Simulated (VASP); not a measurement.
Computed with SCAN meta-GGA, VASP's PBE PAW potentials (set 64) (plane waves; VASP 6.6.1).

A VASP calculation is set up with these files.

### POSCAR
```
AlB2
1.0
  1.4605064831  -2.5296709905   0.0000000000
  1.4605064831   2.5296709905   0.0000000000
  0.0000000000   0.0000000000   3.2345751563
Al B
1 2
Cart
  0.0000000000   0.0000000000   0.0000000000
  1.4605064831   0.8432253499   1.6172875782
  1.4605064831  -0.8432253499   1.6172875782
```

**INCAR**
```
# general
SYSTEM  = AlB2
PREC    = Accurate
ENCUT   = 520
LREAL   = F
LASPH   = T

# electronic loop
EDIFF   = 1E-7
NELM    = 100
ALGO    = Normal
LMIXTAU = T

# smearing
ISMEAR  = 1
SIGMA   = 0.1

# functional
METAGGA = SCAN

# ions
IBRION  = 2
NSW     = 30
ISIF    = 4
EDIFFG  = -0.01

# output
LWAVE   = F
LCHARG  = F
```

File KPOINTS:
```
Automatic
0
G
 12 12 9
```

POTCAR, in this order: Al B (PBE.64 set). Program: vasp_std.

Output

### OUTCAR
```
 ion  position               nearest neighbor table
   1  0.000  0.000  0.000-   2 2.34   3 2.34   2 2.34   3 2.34   3 2.34   3 2.34   2 2.34   2 2.34
                             3 2.34   3 2.34   2 2.34   2 2.34
   2  0.333  0.667  0.500-   3 1.69   3 1.69   3 1.69   1 2.34   1 2.34   1 2.34   1 2.34   1 2.34
                             1 2.34
   3  0.667  0.333  0.500-   2 1.69   2 1.69   2 1.69   1 2.34   1 2.34   1 2.34   1 2.34   1 2.34
                             1 2.34
  LATTYP: Found a hexagonal cell.
 ALAT       =     2.9210125825
 C/A-ratio  =     1.1073472178
 Subroutine PRICEL returns:
 Original cell was already a primitive cell.
 Subroutine GETGRP returns: Found 24 space group operations
The static configuration has the point symmetry D_6h.
The dynamic configuration has the point symmetry D_6h.
 Subroutine INISYM returns: Found 24 space group operations
 Subroutine IBZKPT returns following result:
 Found     95 irreducible k-points:

 Following reciprocal coordinates:
            Coordinates               Weight
  0.000000  0.000000  0.000000      1.000000
  0.083333 -0.000000  0.000000      6.000000
  0.166667 -0.000000  0.000000      6.000000
  0.250000  0.000000  0.000000      6.000000
  0.333333 -0.000000  0.000000      6.000000
  0.416667 -0.000000  0.000000      6.000000
  0.500000  0.000000  0.000000      3.000000
  0.083333  0.083333  0.000000      6.000000
  0.166667  0.083333  0.000000     12.000000
  0.250000  0.083333  0.000000     12.000000
  0.333333  0.083333  0.000000     12.000000
  0.416667  0.083333  0.000000     12.000000
  0.166667  0.166667  0.000000      6.000000
  0.250000  0.166667  0.000000     12.000000
  0.333333  0.166667  0.000000     12.000000
  0.416667  0.166667  0.000000      6.000000
  0.250000  0.250000  0.000000      6.000000
  0.333333  0.250000  0.000000     12.000000
  0.333333  0.333333  0.000000      2.000000
...
```

### OSZICAR
```
       N       E                     dE             d eps       ncg     rms          rms(c)
DAV:   1     0.155626101917E+01    0.15563E+01   -0.41205E+03  1600   0.905E+02
DAV:   2    -0.253719842687E+02   -0.26928E+02   -0.25398E+02  2184   0.136E+02
DAV:   3    -0.256489585820E+02   -0.27697E+00   -0.27670E+00  2112   0.165E+01
DAV:   4    -0.256496144777E+02   -0.65590E-03   -0.65588E-03  2336   0.663E-01
DAV:   5    -0.256496148066E+02   -0.32885E-06   -0.32975E-06  2112   0.121E-02    0.660E+00
DAV:   6    -0.228046258745E+02    0.28450E+01   -0.45375E+00  1752   0.150E+01    0.319E+00
DAV:   7    -0.226534794857E+02    0.15115E+00   -0.95242E-01  1680   0.107E+01    0.132E+00
DAV:   8    -0.227211533601E+02   -0.67674E-01   -0.47763E-01  2048   0.801E+00    0.596E-01
DAV:   9    -0.225944517418E+02    0.12670E+00   -0.60128E-01  1544   0.113E+01    0.405E-01
DAV:  10    -0.227445636241E+02   -0.15011E+00   -0.53050E-01  1544   0.113E+01    0.283E-01
DAV:  11    -0.227428941357E+02    0.16695E-02   -0.15160E-03  2408   0.490E-01    0.287E-01
DAV:  12    -0.227438638279E+02   -0.96969E-03   -0.31687E-04  1840   0.213E-01    0.244E-01
DAV:  13    -0.227514381811E+02   -0.75744E-02   -0.23213E-02  1600   0.189E+00    0.227E-01
DAV:  14    -0.227515134180E+02   -0.75237E-04   -0.17820E-03  1624   0.583E-01    0.122E-01
DAV:  15    -0.227517247911E+02   -0.21137E-03   -0.20659E-03  1616   0.703E-01    0.749E-02
DAV:  16    -0.227517349666E+02   -0.10175E-04   -0.23026E-04  1944   0.224E-01    0.244E-02
DAV:  17    -0.227517082927E+02    0.26674E-04   -0.40655E-05  1648   0.104E-01    0.981E-03
DAV:  18    -0.227516947490E+02    0.13544E-04   -0.49256E-05  1624   0.111E-01    0.697E-03
DAV:  19    -0.227517020083E+02   -0.72593E-05   -0.29108E-05  1728   0.673E-02    0.338E-03
DAV:  20    -0.227517042904E+02   -0.22821E-05   -0.74994E-06  1784   0.439E-02    0.332E-03
DAV:  21    -0.227517039129E+02    0.37746E-06   -0.32399E-07  1912   0.946E-03    0.107E-03
DAV:  22    -0.227517029284E+02    0.98455E-06   -0.40631E-07  1608   0.948E-03    0.731E-04
DAV:  23    -0.227517024568E+02    0.47160E-06   -0.57543E-07  1528   0.129E-02    0.199E-04
DAV:  24    -0.227517023781E+02    0.78658E-07   -0.51049E-08  1056   0.411E-03
   1 F= -.22751702E+02 E0= -.22751493E+02  d E =-.227517E+02
       N       E                     dE             d eps       ncg     rms          rms(c)
DAV:   1    -0.227578606135E+02   -0.61582E-02   -0.15924E-01  2136   0.360E+00    0.257E-01
DAV:   2    -0.227557326622E+02    0.21280E-02   -0.86084E-03  1808   0.116E+00    0.145E-01
DAV:   3    -0.227558756494E+02   -0.14299E-03   -0.12766E-02  1560   0.155E+00    0.585E-02
DAV:   4    -0.227555521371E+02    0.32351E-03   -0.60672E-03  1536   0.109E+00    0.283E-02
DAV:   5    -0.227553818663E+02    0.17027E-03   -0.37412E-03  1520   0.764E-01    0.239E-02
DAV:   6    -0.227552575217E+02    0.12434E-03   -0.25945E-04  1912   0.236E-01    0.164E-02
DAV:   7    -0.227552206785E+02    0.36843E-04   -0.28264E-05  1616   0.870E-02    0.973E-03
DAV:   8    -0.227551682150E+02    0.52464E-04   -0.11680E-04  1544   0.164E-01    0.259E-03
DAV:   9    -0.227551583227E+02    0.98923E-05   -0.79930E-06  1784   0.465E-02    0.191E-03
DAV:  10    -0.227551556595E+02    0.26632E-05   -0.88406E-07  1944   0.139E-02    0.982E-04
DAV:  11    -0.227551552869E+02    0.37262E-06   -0.15730E-07  1688   0.577E-03    0.876E-04
DAV:  12    -0.227551559463E+02   -0.65941E-06   -0.10945E-07  1480   0.506E-03    0.206E-04
DAV:  13    -0.227551560842E+02   -0.13791E-06   -0.13296E-08   824   0.195E-03    0.105E-04
DAV:  14    -0.227551560484E+02    0.35793E-07   -0.23648E-09   808   0.751E-04
   2 F= -.22755156E+02 E0= -.22754873E+02  d E =-.345367E-02
       N       E                     dE             d eps       ncg     rms          rms(c)
DAV:   1    -0.227561349826E+02   -0.97890E-03   -0.13999E-02  2152   0.106E+00    0.787E-02
DAV:   2    -0.227559702602E+02    0.16472E-03   -0.77750E-04  1792   0.355E-01    0.454E-02
DAV:   3    -0.227559990063E+02   -0.28746E-04   -0.11804E-03  1592   0.475E-01    0.182E-02
DAV:   4    -0.227560123972E+02   -0.13391E-04   -0.70599E-04  1544   0.370E-01    0.902E-03
DAV:   5    -0.227559508066E+02    0.61591E-04   -0.47627E-04  1536   0.276E-01    0.737E-03
DAV:   6    -0.227559411233E+02    0.96833E-05   -0.24468E-05  2000   0.754E-02    0.512E-03
DAV:   7    -0.227559413442E+02   -0.22095E-06   -0.12916E-05  1544   0.581E-02    0.172E-03
DAV:   8    -0.227559341879E+02    0.71564E-05   -0.11312E-05  1560   0.534E-02    0.514E-04
DAV:   9    -0.227559356043E+02   -0.14164E-05   -0.76265E-07  1880   0.139E-02    0.489E-04
DAV:  10    -0.227559358310E+02   -0.22670E-06   -0.43892E-08  1152   0.334E-03    0.212E-04
DAV:  11    -0.227559359789E+02   -0.14790E-06   -0.17703E-08   816   0.206E-03    0.143E-04
DAV:  12    -0.227559361216E+02   -0.14274E-06   -0.39129E-09   792   0.810E-04    0.303E-05
DAV:  13    -0.227559361212E+02    0.40768E-09   -0.13169E-09   784   0.575E-04
   3 F= -.22755936E+02 E0= -.22755852E+02  d E =-.423374E-02
```

**OUTCAR**
```
------------------------ aborting loop because EDIFF is reached ----------------------------------------
  FORCE on cell =-STRESS in cart. coord.  units (eV):
  Direction    XX          YY          ZZ          XY          YZ          ZX
  --------------------------------------------------------------------------------------
  Total        1.9169761      1.9169753      1.9486220     -0.0000000     -0.0000000     -0.0000000
  in kB      128.5027726    128.5027251    130.6241291     -0.0000000     -0.0000000     -0.0000000
  external PRESSURE =     129.2098756 kB  Pullay stress =       0.0000000 kB
  volume of cell :       23.90
      direct lattice vectors                 reciprocal lattice vectors
     1.466370437 -2.539827631  0.000000000     0.340977960 -0.196863753 -0.000000000
     1.466370437  2.539827631 -0.000000000     0.340977960  0.196863753 -0.000000000
     0.000000000 -0.000000000  3.208757051     0.000000000  0.000000000  0.311647153
 POSITION                                       TOTAL-FORCE (eV/Angst)
 -----------------------------------------------------------------------------------
      0.00000     -0.00000      0.00000         0.000000      0.000000      0.000000
      1.46637      0.84661      1.60438        -0.000000      0.000000     -0.000000
      1.46637     -0.84661      1.60438         0.000000     -0.000000      0.000000
 -----------------------------------------------------------------------------------
    total drift:                                0.000000     -0.000000      0.000000
  FREE ENERGIE OF THE ION-ELECTRON SYSTEM (eV)
  ---------------------------------------------------
  free  energy   TOTEN  =       -22.7559361212 eV

  energy  without entropy=      -22.7556842046  energy(sigma->0) =      -22.75585215

 reached required accuracy - stopping structural energy minimisation
```
(Selected blocks of OUTCAR.)

### CONTCAR
```
AlB2
   1.00000000000000
     1.4663704373071509   -2.5398276309250378    0.0000000000000000
     1.4663704373071509    2.5398276309250378   -0.0000000000000000
     0.0000000000000000   -0.0000000000000000    3.2087570511662307
  Al              B
     1     2
Direct
     0.0000000000000000    0.0000000000000000    0.0000000000000000
     0.3333330000000032    0.6666669999999968    0.5000000000000000
     0.6666669999999968    0.3333330000000032    0.5000000000000000
```

File OUTCAR:
```
 val. band max:       10.8890684598   @ k =   0.4167   0.0833   0.1111

 cond. band min:      10.9641289851   @ k =   0.3333   0.2500   0.1111


 Fermi energy:        10.9473203668

 k-point     1 :       0.0000    0.0000    0.0000
  band No.  band energies     occupation
      1      -6.3368      2.00000
      2       5.2615      2.00000
      3       9.0047      2.00000
      4       9.0048      2.00000
      5       9.9537      2.00000
      6      14.8468      0.00000
      7      14.8469      0.00000
      8      19.0334      0.00000

 k-point     2 :       0.0833   -0.0000    0.0000
  band No.  band energies     occupation
      1      -6.1948      2.00000
      2       5.4065      2.00000
      3       8.2361      2.00000
      4       8.6042      2.00000
      5      10.0657      2.00000
      6      14.7717      0.00000
      7      15.5311      0.00000
      8      19.1911      0.00000

 k-point     3 :       0.1667   -0.0000    0.0000
  band No.  band energies     occupation
      1      -5.7700      2.00000
      2       5.8394      2.00000
      3       6.4625      2.00000
      4       7.7713      2.00000
      5      10.4254      2.00000
      6      14.4441      0.00000
      7      17.1976      0.00000
      8      19.3666      0.00000

 k-point     4 :       0.2500    0.0000    0.0000
  band No.  band energies     occupation
      1      -5.0660      2.00000
      2       4.3813      2.00000
      3       6.5521      2.00000
      4       6.9392      2.00000
      5      11.0025      0.20578
      6      14.0060      0.00000
      7      17.2642      0.00000
      8      18.8725      0.00000

 k-point     5 :       0.3333   -0.0000    0.0000
  band No.  band energies     occupation
      1      -4.0892      2.00000
      2       2.3118      2.00000
      3       6.2869      2.00000
      4       7.5207      2.00000
      5      11.7046     -0.00000
      6      13.7075      0.00000
      7      15.0674      0.00000
...
```

The compound is AlB2 in the AlB2 type structure. This cell is one point of a volume scan, at 0.94 of the reference volume. Symmetry was kept, so distortions that lower it aren't found. The electron count is odd and the run is not spin-polarised, which forces a metal.
